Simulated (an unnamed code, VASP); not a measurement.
# Cross-check of TiSe2 between VASP and the unnamed code, part 2 of 2

Wanted: the spread between two codes on one cell, functional and k mesh. The cell is taken from a series of runs on this material, whose earlier steps may have relaxed, scaled, displaced or heated it; both programs get it as it stands.

VASP 6.6.1 and the unnamed code.

So far: Set-up; the unnamed code: zone-centre phonons, PBEsol.

### 3. VASP: zone-centre phonons, PBEsol

Level of this step: PBEsol, no spin polarisation; plane waves and PAW (Ti_sv, Se) (VASP).

The same cell, functional, mesh and smearing now go to VASP, with its own data sets.

Lines of VASP's logs that name or quote its potential files are left out.

The input, INCAR:

```
SYSTEM = TiSe2
PREC = Accurate
ENCUT = 500
EDIFF = 1E-08
NELM = 120
ISMEAR = 1
SIGMA = 0.2
LREAL = .FALSE.
ALGO = Normal
GGA = PS
NBANDS = 18
LASPH = .TRUE.
LORBIT = 11
LWAVE = .FALSE.
LCHARG = .FALSE.
ISIF = 2
IBRION = 8
GGA_COMPAT = .FALSE.
NELMDL = -8
KPAR = 2
```

The input, POSCAR:

```
TiSe2
1.0
    3.5353405162      0.0000000000      0.0000000000
   -1.7676702581      3.0016614687      0.0000000000
    0.0000000000      0.0000000000     29.9272000000
Ti Se
1 2
Direct
    0.0000000000      0.0000000000      0.3341441899
    0.3348749450      0.6697498901      0.3854652896
    0.6651250550      0.3302501099      0.2828230902
```

The input, KPOINTS:

```
Automatic mesh
0
Gamma
15 15 1
0 0 0
```

The projector-augmented-wave data sets are Ti_sv and Se (PBE family, release 64).

On the command line:

```sh
mpirun -np 2 vasp_std
```

Numbers of over 12 decimals in the logs are rounded to 6 here.

What it wrote:

```text
[banner, memory and clock lines left out]
running    2 mpi-ranks, on    1 nodes
 distrk:  each k-point on    1 cores,    2 groups
 distr:  one band on    1 cores,    1 groups

 POSCAR found type information on POSCAR TiSe
 POSCAR found :  2 types and       3 ions
|                                                                             |
|               ----> ADVICE to this user running VASP <----                  |
|                                                                             |
|     You enforced a specific xc type in the INCAR file but a different       |
|     [... a line on the potential file left out ...]
|     I HOPE YOU KNOW WHAT YOU ARE DOING!                                     |
|                                                                             |

 LDA part: xc-table for (Slater+PW92), standard interpolation
 POSCAR, INCAR and KPOINTS ok, starting setup
 FFT: planning ... GRIDC
 FFT: planning ... GRID_SOFT
 FFT: planning ... GRID
 WAVECAR not read
 entering main loop
       N       E                     dE             d eps       ncg     rms          rms(c)
DAV:   1     0.166346382306E+03    0.16635E+03   -0.10337E+04  2816   0.965E+02
DAV:   2     0.253204475267E+01   -0.16381E+03   -0.16007E+03  3030   0.233E+02
DAV:   3    -0.213416786912E+02   -0.23874E+02   -0.23752E+02  4038   0.825E+01
DAV:   4    -0.224025406982E+02   -0.10609E+01   -0.10587E+01  3184   0.170E+01
DAV:   5    -0.224905222288E+02   -0.87982E-01   -0.87956E-01  3566   0.373E+00
DAV:   6    -0.224914427380E+02   -0.92051E-03   -0.92048E-03  3320   0.470E-01
DAV:   7    -0.224914718230E+02   -0.29085E-04   -0.29084E-04  3544   0.707E-02
DAV:   8    -0.224914720632E+02   -0.24019E-06   -0.24035E-06  3320   0.757E-03    0.127E+01
DAV:   9    -0.208069327144E+02    0.16845E+01   -0.30994E+01  2726   0.439E+01    0.108E+01
DAV:  10    -0.199194691236E+02    0.88746E+00   -0.25041E+01  3052   0.353E+01    0.569E+00
DAV:  11    -0.193936440640E+02    0.52583E+00   -0.37442E+00  2514   0.155E+01    0.156E+00
DAV:  12    -0.193746855110E+02    0.18959E-01   -0.14508E-01  2604   0.309E+00    0.812E-01
DAV:  13    -0.193679513311E+02    0.67342E-02   -0.25888E-02  2930   0.114E+00    0.312E-01
DAV:  14    -0.193667168835E+02    0.12344E-02   -0.24657E-03  3100   0.401E-01    0.105E-01
[...]
DAV:  24    -0.193673247610E+02   -0.12313E-04   -0.70499E-07  2692   0.424E-03    0.644E-04
DAV:  25    -0.193673292222E+02   -0.44612E-05   -0.14719E-07  2850   0.176E-03    0.431E-04
DAV:  26    -0.193673315498E+02   -0.23277E-05   -0.57250E-08  2642   0.115E-03    0.378E-04
DAV:  27    -0.193673327549E+02   -0.12051E-05   -0.31287E-08  2430   0.114E-03    0.188E-04
DAV:  28    -0.193673329487E+02   -0.19373E-06   -0.10009E-09  2162   0.319E-04    0.131E-04
DAV:  29    -0.193673330679E+02   -0.11924E-06   -0.30789E-10  1746   0.186E-04    0.359E-05
DAV:  30    -0.193673330854E+02   -0.17507E-07    0.87722E-10  1600   0.907E-05    0.288E-05
DAV:  31    -0.193673330946E+02   -0.91800E-08    0.94419E-10  1502   0.501E-05
   1 F= -.19367333E+02 E0= -.19367813E+02  d E =0.144016E-02
 Linear response reoptimize wavefunctions to high precision
DAV:   1    -0.193673330953E+02   -0.73533E-09    0.10008E-09  1748   0.213E-05
DAV:   2    -0.193673330954E+02   -0.16371E-10    0.10129E-09  1520   0.760E-06
DAV:   3    -0.193673330954E+02    0.00000E+00    0.10124E-09  1502   0.377E-06
 Linear response DOF=           6
 Linear response progress:
  Degree of freedom:   1/  6
       N       E                     dE             d eps       ncg     rms          rms(c)
RMM:   1    -0.716858825313E+00   -0.71686E+00    0.13285E+01  2322   0.132E+02
RMM:   2    -0.688222400742E+00    0.28636E-01   -0.33470E-01  3975   0.470E+00    0.230E-01
RMM:   3    -0.685424466882E+00    0.27979E-02   -0.23428E-02  4530   0.102E+00    0.119E-01
RMM:   4    -0.685337465731E+00    0.87001E-04   -0.14938E-02  5417   0.491E-01    0.332E-02
RMM:   5    -0.686535353352E+00   -0.11979E-02   -0.11616E-03  5657   0.176E-01    0.170E-02
[...]
RMM:  20    -0.683681151668E+00   -0.22222E-06   -0.43740E-06  6146   0.131E-03    0.105E-05
RMM:  21    -0.683681196266E+00   -0.44598E-07   -0.40950E-06  5638   0.121E-03    0.234E-05
RMM:  22    -0.683681220773E+00   -0.24507E-07   -0.37314E-06  5843   0.113E-03    0.272E-05
RMM:  23    -0.683681294358E+00   -0.73585E-07   -0.33865E-06  5561   0.105E-03    0.305E-05
RMM:  24    -0.683681372041E+00   -0.77683E-07   -0.33184E-06  5716   0.985E-04    0.345E-05
RMM:  25    -0.683681434059E+00   -0.62018E-07   -0.30591E-06  5841   0.922E-04    0.395E-05
RMM:  26    -0.683681492559E+00   -0.58500E-07   -0.28102E-06  5300   0.869E-04    0.427E-05
RMM:  27    -0.683681538850E+00   -0.46291E-07   -0.27136E-06  4996   0.821E-04    0.477E-05
RMM:  28    -0.683681571815E+00   -0.32965E-07   -0.24515E-06  4207   0.778E-04    0.522E-05
RMM:  29    -0.683681618912E+00   -0.47096E-07   -0.22554E-06  3870   0.738E-04    0.564E-05
RMM:  30    -0.683681646281E+00   -0.27370E-07   -0.20923E-06  4761   0.701E-04    0.610E-05
RMM:  31    -0.683681684516E+00   -0.38235E-07   -0.19544E-06  3777   0.666E-04    0.650E-05
RMM:  32    -0.683681719734E+00   -0.35218E-07   -0.18443E-06  5413   0.634E-04    0.673E-05
 first order change of Fermi-energy   0.91238E-02
[...]
RMM:  14    -0.772912649703E+00   -0.24442E-05   -0.62900E-06  5505   0.492E-03    0.132E-04
[...]
RMM:  23    -0.772915511148E+00    0.64965E-07   -0.58487E-07  5531   0.150E-03    0.644E-05
RMM:  24    -0.772915555411E+00   -0.44264E-07   -0.26015E-06  5497   0.132E-03    0.532E-05
RMM:  25    -0.772915553804E+00    0.16078E-08   -0.32964E-06  5391   0.121E-03    0.378E-05
RMM:  26    -0.772915579964E+00   -0.26161E-07   -0.20049E-06  5849   0.109E-03    0.442E-05
RMM:  27    -0.772915612918E+00   -0.32954E-07   -0.16723E-06  6003   0.991E-04    0.552E-05
RMM:  28    -0.772915636088E+00   -0.23170E-07   -0.99247E-07  5633   0.908E-04    0.709E-05
RMM:  29    -0.772915612517E+00    0.23571E-07   -0.61399E-07  5565   0.850E-04    0.668E-05
RMM:  30    -0.772915604704E+00    0.78131E-08    0.20418E-07  5926   0.789E-04    0.613E-05
 first order change of Fermi-energy  -0.40960E-03
 force on displaced ion       1 direction 3 :   0.000  -0.383 -12.334
 Linear response progress:
  Degree of freedom:   4/  6
       N       E                     dE             d eps       ncg     rms          rms(c)
RMM:   1    -0.808755712770E-01   -0.80876E-01   -0.98237E-03 10020   0.149E+00
RMM:   2    -0.756161145151E-01    0.52595E-02   -0.50978E-03  7922   0.391E-01    0.765E-02
RMM:   3    -0.759603411777E-01   -0.34423E-03   -0.13161E-03  9376   0.144E-01    0.445E-02
RMM:   4    -0.763812075714E-01   -0.42087E-03   -0.32165E-04  9288   0.831E-02    0.859E-03
RMM:   5    -0.763623309056E-01    0.18877E-04   -0.99672E-05 10079   0.380E-02    0.540E-03
RMM:   6    -0.763660485699E-01   -0.37177E-05   -0.18837E-05  9866   0.177E-02    0.304E-03
RMM:   7    -0.763713003973E-01   -0.52518E-05   -0.34752E-06  9757   0.940E-03    0.240E-03
RMM:   8    -0.763759248792E-01   -0.46245E-05   -0.39227E-06  9900   0.513E-03    0.866E-04
RMM:   9    -0.763775133085E-01   -0.15884E-05    0.13572E-06 10785   0.264E-03    0.280E-04
RMM:  10    -0.763781375173E-01   -0.62421E-06    0.38677E-07 10953   0.126E-03    0.137E-04
RMM:  11    -0.763785040890E-01   -0.36657E-06    0.66721E-07 11015   0.678E-04    0.368E-05
RMM:  12    -0.763783760109E-01    0.12808E-06    0.11685E-07 11037   0.380E-04    0.230E-05
RMM:  13    -0.763784003148E-01   -0.24304E-07   -0.87749E-08 11042   0.228E-04    0.861E-06
RMM:  14    -0.763783990645E-01    0.12503E-08   -0.35148E-08 11170   0.141E-04    0.818E-06
 first order change of Fermi-energy  -0.94075E-03
 force on displaced ion       2 direction 1 :  -3.355   0.004   0.000
 Linear response progress:
  Degree of freedom:   5/  6
       N       E                     dE             d eps       ncg     rms          rms(c)
RMM:   1    -0.805076450133E-01   -0.80508E-01   -0.13320E-02  5687   0.149E+00
RMM:   2    -0.750162566083E-01    0.54914E-02   -0.50444E-03  4528   0.388E-01    0.757E-02
RMM:   3    -0.753613646759E-01   -0.34511E-03   -0.13204E-03  5295   0.144E-01    0.444E-02
RMM:   4    -0.757714228018E-01   -0.41006E-03   -0.32669E-04  5058   0.875E-02    0.181E-02
RMM:   5    -0.757849247763E-01   -0.13502E-04   -0.93556E-05  5317   0.499E-02    0.854E-03
RMM:   6    -0.757681703236E-01    0.16754E-04   -0.23624E-05  5688   0.227E-02    0.348E-03
RMM:   7    -0.757717866894E-01   -0.36164E-05   -0.46939E-06  5927   0.102E-02    0.102E-03
RMM:   8    -0.757758264122E-01   -0.40397E-05   -0.30579E-06  6076   0.452E-03    0.604E-04
RMM:   9    -0.757773455361E-01   -0.15191E-05   -0.50351E-07  6072   0.226E-03    0.252E-04
RMM:  10    -0.757781652564E-01   -0.81972E-06    0.14967E-07  6132   0.124E-03    0.840E-05
RMM:  11    -0.757776940431E-01    0.47121E-06    0.80583E-07  6096   0.686E-04    0.489E-05
RMM:  12    -0.757778190451E-01   -0.12500E-06   -0.53342E-07  6232   0.401E-04    0.269E-05
RMM:  13    -0.757778233194E-01   -0.42744E-08    0.17711E-07  6268   0.238E-04    0.189E-05
RMM:  14    -0.757778704752E-01   -0.47156E-07   -0.14811E-07  5951   0.161E-04    0.114E-05
RMM:  15    -0.757778388722E-01    0.31603E-07    0.26800E-08  6228   0.112E-04    0.555E-06
RMM:  16    -0.757778672741E-01   -0.28402E-07    0.54508E-08  6152   0.862E-05    0.510E-06
RMM:  17    -0.757778692206E-01   -0.19465E-08   -0.18186E-08  6187   0.700E-05    0.209E-06
 first order change of Fermi-energy  -0.14824E-01
 force on displaced ion       2 direction 2 :   0.000  -3.355  -0.172
 Linear response progress:
  Degree of freedom:   6/  6
       N       E                     dE             d eps       ncg     rms          rms(c)
RMM:   1    -0.129923761778E+00   -0.12992E+00    0.22163E-04  5700   0.161E+00
RMM:   2    -0.123243548350E+00    0.66802E-02   -0.51454E-03  4632   0.399E-01    0.123E-01
RMM:   3    -0.123447995276E+00   -0.20445E-03   -0.10025E-03  4669   0.203E-01    0.116E-01
RMM:   4    -0.123454246150E+00   -0.62509E-05   -0.46741E-04  4816   0.150E-01    0.566E-02
RMM:   5    -0.123589742656E+00   -0.13550E-03   -0.17936E-04  5465   0.689E-02    0.155E-02
RMM:   6    -0.123581828953E+00    0.79137E-05   -0.48794E-05  5799   0.343E-02    0.101E-02
RMM:   7    -0.123565914745E+00    0.15914E-04   -0.10932E-05  5539   0.180E-02    0.372E-03
RMM:   8    -0.123566570885E+00   -0.65614E-06   -0.46496E-06  5895   0.933E-03    0.167E-03
RMM:   9    -0.123568495016E+00   -0.19241E-05   -0.18381E-06  5899   0.426E-03    0.135E-03
RMM:  10    -0.123568855402E+00   -0.36039E-06    0.50058E-07  5428   0.356E-03    0.830E-04
RMM:  11    -0.123568707653E+00    0.14775E-06    0.16095E-07  5636   0.191E-03    0.177E-04
RMM:  12    -0.123568428904E+00    0.27875E-06   -0.85614E-07  5792   0.101E-03    0.620E-05
RMM:  13    -0.123568380755E+00    0.48149E-07   -0.76451E-07  6025   0.589E-04    0.762E-05
RMM:  14    -0.123568420856E+00   -0.40101E-07   -0.14010E-07  6073   0.315E-04    0.280E-05
RMM:  15    -0.123568446504E+00   -0.25649E-07    0.96348E-08  5674   0.216E-04    0.198E-05
RMM:  16    -0.123568493596E+00   -0.47092E-07    0.30434E-08  5933   0.142E-04    0.785E-06
RMM:  17    -0.123568529497E+00   -0.35901E-07    0.79392E-08  6038   0.100E-04    0.662E-06
RMM:  18    -0.123568552953E+00   -0.23456E-07   -0.37122E-09  5953   0.787E-05    0.893E-06
RMM:  19    -0.123568565857E+00   -0.12903E-07   -0.40405E-08  5657   0.699E-05    0.337E-06
RMM:  20    -0.123568572455E+00   -0.65979E-08    0.18836E-08  5880   0.587E-05    0.139E-06
 first order change of Fermi-energy  -0.82128E-01
 force on displaced ion       2 direction 3 :  -0.000  -0.157  -8.443
 Linear response finished
```

Hardware: 2 MPI ranks of Intel Xeon Platinum 8488C (Sapphire Rapids), shared host.

From OUTCAR (step 3):

```text
ion  position               nearest neighbor table
   1  0.000  0.000  0.334-   2 2.53   3 2.53   2 2.54   3 2.54   2 2.54   3 2.54
   2  0.335  0.670  0.385-   1 2.53   1 2.54   1 2.54
   3  0.665  0.330  0.283-   1 2.53   1 2.54   1 2.54

  LATTYP: Found a base centered orthorhombic cell.
 ALAT       =     3.5353405162
 B/A-ratio  =     1.6980890270
 C/A-ratio  =     8.4651534592

 Subroutine GETGRP returns: Found  4 space group operations
 (whereof  2 operations were pure point group operations)

The static configuration has the point symmetry C_1h.
 The point group associated with its full space group is C_2h.

 Found     64 irreducible k-points:

   k-points           NKPTS =     64   k-points in BZ     NKDIM =     64   number of bands    NBANDS=     18

   dimension x,y,z NGX =    28 NGY =   28 NGZ =  224
   dimension x,y,z NGXF=    56 NGYF=   56 NGZF=  448

   ENCUT  =  500.0 eV  36.75 Ry    6.06 a.u.   6.45  6.35 54.56*2*pi/ulx,y,z

   NELECT =      24.0000    total number of electrons

 k-points in reciprocal lattice and weights: Automatic mesh
   0.00000000  0.00000000  0.00000000       0.004
   0.06666667  0.00000000  0.00000000       0.018
   0.13333333  0.00000000  0.00000000       0.018
   0.20000000  0.00000000  0.00000000       0.018
   0.26666667  0.00000000  0.00000000       0.018
   0.33333333  0.00000000  0.00000000       0.018
   0.40000000  0.00000000  0.00000000       0.018
   0.46666667 -0.00000000  0.00000000       0.018
   0.00000000  0.06666667  0.00000000       0.009
[...]
0.00000000  0.46666667  0.00000000       0.009
   0.06666667  0.46666667  0.00000000       0.009

 average (electrostatic) potential at core
       1 -84.6871       2 -61.0604       3 -61.0604

  Total       -0.7521153     -0.1154582      0.0709452      0.0000000     -0.0004527      0.0000000
  in kB       -3.7943374     -0.5824737      0.3579106      0.0000000     -0.0022840      0.0000000
  external PRESSURE =      -1.3396335 kB  Pullay stress =       0.0000000 kB

  energy-cutoff  :      500.00
  volume of cell :      317.58
      direct lattice vectors                 reciprocal lattice vectors
     3.535340516  0.000000000  0.000000000     0.282858184  0.166574414  0.000000000
    -1.767670258  3.001661469  0.000000000     0.000000000  0.333148828  0.000000000
     0.000000000  0.000000000 29.927200000     0.000000000  0.000000000  0.033414419

 POSITION                                       TOTAL-FORCE (eV/Angst)
 -----------------------------------------------------------------------------------
      0.00000      0.00000     10.00000         0.000000      0.000000      0.000000
     -0.00000      2.01036     11.53590         0.000000     -0.000099      0.027140
      1.76767      0.99130      8.46410         0.000000      0.000099     -0.027140
 -----------------------------------------------------------------------------------
    total drift:                                0.000000     -0.000001      0.000066

 Eigenvectors and eigenvalues of the dynamical matrix
 ----------------------------------------------------

   1 f  =    9.061694 THz    56.936301 2PiTHz  302.265567 cm-1    37.476137 meV
             X         Y         Z           dx          dy          dz
      0.000000  0.000000 10.000000     0.000000    0.033716    0.875506
     -0.000000  2.010362 11.535897     0.000000   -0.013322   -0.340586
      1.767670  0.991299  8.464103    -0.000000   -0.013322   -0.340586

   2 f  =    5.763737 THz    36.214629 2PiTHz  192.257582 cm-1    23.836891 meV
             X         Y         Z           dx          dy          dz
      0.000000  0.000000 10.000000     0.000000    0.000000    0.000000
     -0.000000  2.010362 11.535897     0.000000   -0.018216   -0.706872
      1.767670  0.991299  8.464103    -0.000000    0.018216    0.706872

   3 f  =    4.130874 THz    25.955044 2PiTHz  137.791112 cm-1    17.083913 meV
             X         Y         Z           dx          dy          dz
      0.000000  0.000000 10.000000     0.000000   -0.000000    0.000000
     -0.000000  2.010362 11.535897     0.000000   -0.706872    0.018216
      1.767670  0.991299  8.464103    -0.000000    0.706872   -0.018216

   4 f  =    4.114062 THz    25.849417 2PiTHz  137.230353 cm-1    17.014388 meV
             X         Y         Z           dx          dy          dz
      0.000000  0.000000 10.000000     0.878934    0.000000   -0.000000
     -0.000000  2.010362 11.535897    -0.337250    0.000000   -0.000000
      1.767670  0.991299  8.464103    -0.337250   -0.000000    0.000000

   5 f  =    4.113563 THz    25.846279 2PiTHz  137.213695 cm-1    17.012322 meV
             X         Y         Z           dx          dy          dz
      0.000000  0.000000 10.000000    -0.000000   -0.000000    0.000000
     -0.000000  2.010362 11.535897    -0.707107   -0.000000    0.000000
      1.767670  0.991299  8.464103     0.707107    0.000000   -0.000000

   6 f  =    3.989953 THz    25.069611 2PiTHz  133.090492 cm-1    16.501111 meV
             X         Y         Z           dx          dy          dz
      0.000000  0.000000 10.000000     0.000000   -0.876620    0.033890
     -0.000000  2.010362 11.535897     0.000000    0.339150   -0.013098
      1.767670  0.991299  8.464103    -0.000000    0.339150   -0.013098

   7 f/i=    0.003135 THz     0.019698 2PiTHz    0.104571 cm-1     0.012965 meV
             X         Y         Z           dx          dy          dz
      0.000000  0.000000 10.000000    -0.000000   -0.053993   -0.479002
     -0.000000  2.010362 11.535897    -0.000000   -0.069623   -0.615608
      1.767670  0.991299  8.464103    -0.000000   -0.069623   -0.615608

   8 f/i=    0.010986 THz     0.069027 2PiTHz    0.366451 cm-1     0.045434 meV
             X         Y         Z           dx          dy          dz
      0.000000  0.000000 10.000000     0.000000    0.476954   -0.053827
     -0.000000  2.010362 11.535897     0.000000    0.616403   -0.069687
      1.767670  0.991299  8.464103     0.000000    0.616403   -0.069687

   9 f/i=    0.025311 THz     0.159033 2PiTHz    0.844280 cm-1     0.104677 meV
             X         Y         Z           dx          dy          dz
      0.000000  0.000000 10.000000    -0.476943    0.000000    0.000000
     -0.000000  2.010362 11.535897    -0.621500    0.000000    0.000000
      1.767670  0.991299  8.464103    -0.621500    0.000000    0.000000

 ELASTIC MODULI CONTR FROM IONIC RELAXATION (kBar)
 Direction    XX          YY          ZZ          XY          YZ          ZX
 --------------------------------------------------------------------------------
 XX         -77.5181    -54.2696   -129.1703     -0.0000     38.1016      0.0000
 YY         -54.2696    -80.9128   -130.7088      0.0000    -45.0479     -0.0000
 ZZ        -129.1703   -130.7088   -253.0390      0.0000     -3.8192     -0.0000
 XY          -0.0000      0.0000      0.0000    -12.4517      0.0000     38.0869
 YZ          38.1016    -45.0479     -3.8192      0.0000   -138.5832     -0.0000
 ZX           0.0000     -0.0000     -0.0000     38.0869     -0.0000   -116.4991
 --------------------------------------------------------------------------------
```

### 4. Side by side

Known differences besides the potentials themselves: the unnamed code cuts the interaction across the vacuum, VASP repeats the sheet without a dipole correction; the data sets hold 44 valence electrons in the unnamed code (on its PAW soft_1 files) and 24 in VASP; the cutoff is 420 eV in the unnamed code and 500 eV in VASP; the unnamed code makes its cores anew for this functional, VASP keeps those of its PBE data sets. Total energies have different zeros and are not compared.

Zone-centre modes by rising frequency (cm⁻¹; imaginary ones negative):

```
program                                                       modes
 unnamed    0.0, 0.0, 0.0, 129.7, 133.6, 136.6, 137.4, 192.0, 301.3
   VASP  -0.8, -0.4, -0.1, 133.1, 137.2, 137.2, 137.8, 192.3, 302.3
```

The two lists differ in the order or number of single and degenerate modes, so they aren't paired one by one; the r.m.s. figure in the results sets the two lists side by side in order. Where the cell holds vacuum, a pressure given here is an average over it and none of the material.

### 5. What came out

* r.m.s. difference of the optical zone-centre modes, each program's sorted by frequency (zone-centre phonons, PBEsol): 2.1 cm⁻¹

**Reading.** The r.m.s. difference of the optical zone-centre modes, each program's sorted by frequency is 2.1 cm⁻¹ (zone-centre phonons, PBEsol). The data sets hold unlike numbers of valence electrons (44 in the unnamed code and 24 in VASP), so part of the differences may come from the potentials. How closely two codes agree says nothing of how well the functional describes the real material.

[Lines on the potential files, build, host, timing and source positions are cut from VASP's logs without a mark.]

[Logs are printed without paths, hosts, clocks, repeated set-up lines and the standing remarks that a program may print on its own settings, such as how far it seeks lower states.]

[Hosts, paths, dates, database ids (printed as entryN), source tags and the programs' standing remarks are cut or masked in the printed files.]

[VASP runs that did not converge can be left out without a line of their own.]
